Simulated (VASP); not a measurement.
# LuI3 in VASP: further runs

The runs below take LuI3 through single point, with PBEsol.

All numbers are computed with VASP 6.6.1; they aren't measurements. Logs are shortened: lines on timing, memory, paths and dates and some standing lists are left out, and cuts for length are marked.

## Step 1: The cell of the first run

The structure is cubic, space group Pm-3m (No. 221). The conventional cell has a = 6.122 Å, b = 6.122 Å, c = 6.122 Å, α = 90.00°, β = 90.00°, γ = 90.00°. Lu (site symmetry m-3m) has 6 I at 3.06 Å within 4.0 Å. I (site symmetry 4/mmm) has 2 Lu at 3.06 Å within 4.0 Å.

## Step 2: Single point, PBEsol

File INCAR:

```
ALGO = Normal ; EDIFF = 1E-7
ENCUT = 520 ; GGA = PS
ISIF = 2 ; ISMEAR = 0
LASPH = True ; LCHARG = False
LREAL = False ; LWAVE = False
NBANDS = 31 ; NELM = 100
PREC = Accurate ; SIGMA = 0.05
```

File KPOINTS:

```
k-points
0
Gamma
  6 6 6
```

File POSCAR:

```
LuI3
1.0
    6.1220000000      0.0000000000      0.0000000000
    0.0000000000      6.1220000000      0.0000000000
    0.0000000000      0.0000000000      6.1220000000
Lu I
1 3
Direct
    0.0000000000      0.0000000000      0.0000000000
    0.5000000000      0.0000000000      0.0000000000
    0.0000000000      0.0000000000      0.5000000000
    0.0000000000      0.5000000000      0.0000000000
```

Potentials or basis: VASP PAW PBE potentials, release 64 (Lu, I).

The run is started by

```bash
> cat potpaw_PBE.64/Lu/POTCAR potpaw_PBE.64/I/POTCAR > POTCAR
> mpirun -np 1 vasp_std > vasp.out
```

OUTCAR:

```text
EDIFF = 1E-7
   ENCUT = 520
   GGA = PS
   ISIF = 2
   ISMEAR = 0
   LASPH = True
   LREAL = False
   NELM = 100
   PREC = Accurate

 ion  position               nearest neighbor table
   1  0.000  0.000  0.000-   2 3.06   3 3.06   4 3.06   3 3.06   4 3.06   2 3.06
   2  0.500  0.000  0.000-   1 3.06   1 3.06
   3  0.000  0.000  0.500-   1 3.06   1 3.06
   4  0.000  0.500  0.000-   1 3.06   1 3.06

  LATTYP: Found a simple cubic cell.
 ALAT       =     6.1220000000

  Lattice vectors:

 A1 = (   6.1220000000,   0.0000000000,   0.0000000000)
 A2 = (   0.0000000000,   6.1220000000,   0.0000000000)
 A3 = (   0.0000000000,   0.0000000000,   6.1220000000)

Analysis of symmetry for initial positions (statically):
=====================================================================
 Subroutine PRICEL returns:
 Original cell was already a primitive cell.

 Routine SETGRP: Setting up the symmetry group for a
 simple cubic supercell.

 Subroutine GETGRP returns: Found 48 space group operations
 (whereof 48 operations were pure point group operations)
 out of a pool of 48 trial point group operations.

The static configuration has the point symmetry O_h .

Analysis of symmetry for dynamics (positions and initial velocities):
=====================================================================
 Subroutine PRICEL returns:
 Original cell was already a primitive cell.

 Routine SETGRP: Setting up the symmetry group for a
 simple cubic supercell.

 Subroutine GETGRP returns: Found 48 space group operations
 (whereof 48 operations were pure point group operations)
 out of a pool of 48 trial point group operations.

The dynamic configuration has the point symmetry O_h .

 Subroutine INISYM returns: Found 48 space group operations
 (whereof 48 operations are pure point group operations),
 and found     1 'primitive' translations

----------------------------------------------------------------------------------------

                                     Primitive cell

  volume of cell :     229.4457

  direct lattice vectors                    reciprocal lattice vectors
     6.122000000  0.000000000  0.000000000     0.163345312  0.000000000  0.000000000
     0.000000000  6.122000000  0.000000000     0.000000000  0.163345312  0.000000000
     0.000000000  0.000000000  6.122000000     0.000000000  0.000000000  0.163345312

  length of vectors
     6.122000000  6.122000000  6.122000000     0.163345312  0.163345312  0.163345312

  position of ions in fractional coordinates (direct lattice)
     0.000000000  0.000000000  0.000000000
     0.500000000  0.000000000  0.000000000
     0.000000000  0.000000000  0.500000000
     0.000000000  0.500000000  0.000000000

  ion indices of the primitive-cell ions
   primitive index   ion index
                 1           1
                 2           2
                 3           3
                 4           4

----------------------------------------------------------------------------------------

 KPOINTS: k-points

Automatic generation of k-mesh.
 Grid dimensions read from file:
 generate k-points for:    6    6    6

 Generating k-lattice:

  Cartesian coordinates                     Fractional coordinates (reciprocal lattice)
     0.027224219  0.000000000  0.000000000     0.166666667  0.000000000  0.000000000
     0.000000000  0.027224219  0.000000000     0.000000000  0.166666667  0.000000000
     0.000000000  0.000000000  0.027224219     0.000000000  0.000000000  0.166666667

  Length of vectors
     0.027224219  0.027224219  0.027224219

  Shift w.r.t. Gamma in fractional coordinates (k-lattice)
     0.000000000  0.000000000  0.000000000

 Subroutine IBZKPT returns following result:
 ===========================================

 Found     20 irreducible k-points:

 Following reciprocal coordinates:
            Coordinates               Weight
  0.000000  0.000000  0.000000      1.000000
  0.166667  0.000000  0.000000      6.000000
  0.333333  0.000000  0.000000      6.000000
  0.500000  0.000000  0.000000      3.000000
  0.166667  0.166667  0.000000     12.000000
  0.333333  0.166667  0.000000     24.000000
[... 12 lines left out ...]
  0.500000  0.500000  0.333333      6.000000
  0.500000  0.500000  0.500000      1.000000
   k-points           NKPTS =     20   k-points in BZ     NKDIM =     20   number of bands    NBANDS=     31
   number of dos      NEDOS =    301   number of ions     NIONS =      4
   total plane-waves  NPLWV = 110592
   dimension x,y,z NGX =    48 NGY =   48 NGZ =   48
   dimension x,y,z NGXF=    96 NGYF=   96 NGZF=   96
   ions per type =               1   3
   NGX,Y,Z   is equivalent  to a cutoff of  13.03, 13.03, 13.03 a.u.
   NGXF,Y,Z  is equivalent  to a cutoff of  26.07, 26.07, 26.07 a.u.
 SYSTEM =  unknown system
   PREC   = accura    normal or accurate (medium, high low for compatibility)
   ISTART =      0    job   : 0-new  1-cont  2-samecut
   ICHARG =      2    charge: 1-file 2-atom 10-const
   ISPIN  =      1    spin polarized calculation?
   LNONCOLLINEAR =      F non collinear calculations
   LSORBIT =      F    spin-orbit coupling
   LASPH  =      T    aspherical Exc in radial PAW
   ENCUT  =  520.0 eV  38.22 Ry    6.18 a.u.  11.38 11.38 11.38*2*pi/ulx,y,z
   NELM   =    100;   NELMIN=  2; NELMDL= -5     # of ELM steps
   EDIFF  = 0.1E-06   stopping-criterion for ELM
   LREAL  =      F    real-space projection
   EDIFFG = 0.1E-05   stopping-criterion for IOM
   NSW    =      0    number of steps for IOM
   IBRION =     -1    ionic relax: 0-MD 1-quasi-New 2-CG
   NFREE  =      0    steps in history (QN), initial steepest desc. (CG)
   ISIF   =      2    stress and relaxation
   ISYM   =      2    0-nonsym 1-usesym 2-fastsym
   POTIM  = 0.5000    time-step for ionic-motion
   TEBEG  =    0.0;   TEEND  =   0.0 temperature during run
   PSTRESS=    0.0 pullay stress
   NELECT =      46.0000    total number of electrons
   NUPDOWN=      -1.0000    fix difference up-down
   EMIN   =  10.00;   EMAX   =-10.00  energy-range for DOS
   EFERMI =   0.00;   METHOD = LEGACY
   ISMEAR =     0;   SIGMA  =   0.05  broadening in eV -4-tet -1-fermi 0-gaus
   EFERMI_NEDOS =   21; number of points for ismear=-14 and -15
   IALGO  =     38    algorithm
   IMIX   =      4    mixing-type and parameters
     AMIX     =   0.40;   BMIX     =  1.00
     AMIX_MAG =   1.60;   BMIX_MAG =  1.00
  volume/ion in A,a.u.               =      57.36       387.09
  Fermi-wavevector in a.u.,A,eV,Ry     =   0.958151  1.810644 12.490883  0.918054
  Thomas-Fermi vector in A             =   2.087233
   LORBIT       =      0    0 simple, 1 ext, 2 COOP (PROOUT), +10 PAW based schemes
   GGA     = PS    functional components
   LHFCALC =     F    Hartree Fock is set to
   AEXX    =    0.0000 exact exchange contribution
   IVDW    =     0    specifies the selected vdW correction
   LEPSILON=     F    determine dielectric tensor
   LRPA    =     F    only Hartree local field effects (RPA)
 non-spin polarized calculation
 Gauss-broadening in eV      SIGMA  =   0.05
  energy-cutoff  :      520.00
  volume of cell :      229.45
 maximum number of plane-waves:      6216
 NGX is ok and might be reduce to    48
   NGX = 23   NGY = 23   NGZ = 23

 number of electron      46.0000012 magnetization

 Free energy of the ion-electron system (eV)
  ---------------------------------------------------
  ext. energy  EPLUGINS =         0.00000000
  ---------------------------------------------------
  free energy    TOTEN  =       -14.52689519 eV

  energy without entropy =      -14.52689519  energy(sigma->0) =      -14.52689519

 E-fermi :  -0.5277     XC(G=0):  -6.6353

 val. band max:       -0.7451956758   @ k =   0.5000   0.5000   0.5000
 cond. band min:       1.2540897600   @ k =   0.0000   0.0000   0.0000
 fundamental gap:      1.9992854358
 Fermi energy:        -0.5277204086

 k-point     1 :       0.0000    0.0000    0.0000
  band No.  band energies     occupation
      1     -57.4099      2.00000
      2     -28.0168      2.00000
      3     -28.0168      2.00000
      4     -28.0168      2.00000
      5     -12.4202      2.00000
      6     -11.9504      2.00000
[... 23 lines left out ...]
     30       4.2396      0.00000
     31       6.0907      0.00000

 k-point     2 :       0.1667    0.0000    0.0000
  band No.  band energies     occupation
      1     -57.4099      2.00000
      2     -28.0170      2.00000
      3     -28.0168      2.00000
      4     -28.0168      2.00000
      5     -12.3873      2.00000
      6     -11.9585      2.00000
[... 23 lines left out ...]
     30       4.4467      0.00000
     31       6.1126      0.00000

 k-point     3 :       0.3333    0.0000    0.0000
  band No.  band energies     occupation
      1     -57.4099      2.00000
      2     -28.0173      2.00000
      3     -28.0167      2.00000
      4     -28.0167      2.00000
      5     -12.3148      2.00000
      6     -11.9803      2.00000
[... 23 lines left out ...]
     30       4.9729      0.00000
     31       6.0776      0.00000

 k-point     4 :       0.5000    0.0000    0.0000
  band No.  band energies     occupation
      1     -57.4099      2.00000
      2     -28.0174      2.00000
      3     -28.0167      2.00000
      4     -28.0167      2.00000
      5     -12.2731      2.00000
      6     -11.9961      2.00000
[... 499 lines left out ...]
     30       5.2020      0.00000
     31       6.0315      0.00000

 k-point    19 :       0.5000    0.5000    0.3333
  band No.  band energies     occupation
      1     -57.4099      2.00000
      2     -28.0173      2.00000
      3     -28.0173      2.00000
      4     -28.0171      2.00000
      5     -12.0209      2.00000
      6     -11.9893      2.00000
[... 23 lines left out ...]
     30       5.0264      0.00000
     31       5.9997      0.00000

 k-point    20 :       0.5000    0.5000    0.5000
  band No.  band energies     occupation
      1     -57.4099      2.00000
      2     -28.0173      2.00000
      3     -28.0173      2.00000
      4     -28.0173      2.00000
      5     -11.9883      2.00000
      6     -11.9883      2.00000
[... 23 lines left out ...]
     30       4.8560      0.00000
     31       5.9707      0.00000

------------------------ aborting loop because EDIFF is reached ----------------------------------------

  FORCE on cell =-STRESS in cart. coord.  units (eV):
  Direction    XX          YY          ZZ          XY          YZ          ZX
  --------------------------------------------------------------------------------------
  -------------------------------------------------------------------------------------
  Total       -3.7915461     -3.7915461     -3.7915461      0.0000000      0.0000000     -0.0000000
  in kB      -26.4756695    -26.4756695    -26.4756695      0.0000000      0.0000000     -0.0000000
  external PRESSURE =     -26.4756695 kB  Pullay stress =       0.0000000 kB

 VOLUME and BASIS-vectors are now :
 -----------------------------------------------------------------------------
  energy-cutoff  :      520.00
  volume of cell :      229.45
      direct lattice vectors                 reciprocal lattice vectors
     6.122000000  0.000000000  0.000000000     0.163345312  0.000000000  0.000000000
     0.000000000  6.122000000  0.000000000     0.000000000  0.163345312  0.000000000
     0.000000000  0.000000000  6.122000000     0.000000000  0.000000000  0.163345312

 POSITION                                       TOTAL-FORCE (eV/Angst)
 -----------------------------------------------------------------------------------
      0.00000      0.00000      0.00000         0.000000      0.000000      0.000000
      3.06100      0.00000      0.00000         0.000000      0.000000      0.000000
      0.00000      0.00000      3.06100         0.000000      0.000000      0.000000
      0.00000      3.06100      0.00000         0.000000      0.000000      0.000000
 -----------------------------------------------------------------------------------
    total drift:                               -0.000000     -0.000000      0.000000

  FREE ENERGIE OF THE ION-ELECTRON SYSTEM (eV)
  ---------------------------------------------------
  free  energy   TOTEN  =       -14.5268951861 eV

  energy  without entropy=      -14.5268951860  energy(sigma->0) =      -14.52689519
```

It took 94 s on 1 thread of AMD EPYC 9R45 (Zen 5), shared host; peak memory 0.37 GiB.

What came out:

```
Free energy            : -14.5269 eV
Pressure               : -2.6 GPa
Band gap on the k mesh : 2.00 eV (least direct gap 2.46 eV)
```

Levels at points of the mesh, in eV from the valence-band top:
```
           k point  band 19  band 20  band 21  band 22  band 23  band 24  band 25  band 26  band 27  band 28
(0.00, 0.00, 0.00)    -0.62    -0.62    -0.46    -0.46    -0.46     2.00     2.28     2.28     2.28     3.32
(0.50, 0.00, 0.00)    -1.16    -1.16    -0.72    -0.52    -0.52     2.30     2.60     3.32     3.42     3.42
(0.50, 0.50, 0.00)    -1.14    -1.14    -0.96    -0.96     0.00     3.02     3.43     3.43     3.98     6.14
(0.50, 0.50, 0.50)    -1.96    -1.96     0.00     0.00     0.00     3.98     3.98     3.98     5.32     5.32
```

Caveat: the PAW data sets were made with another functional, which shifts forces and pressure a little; spin-orbit coupling is left out, which moves the levels of the heavy elements. A k mesh can miss the band edges.

[end of part 1 of 2]
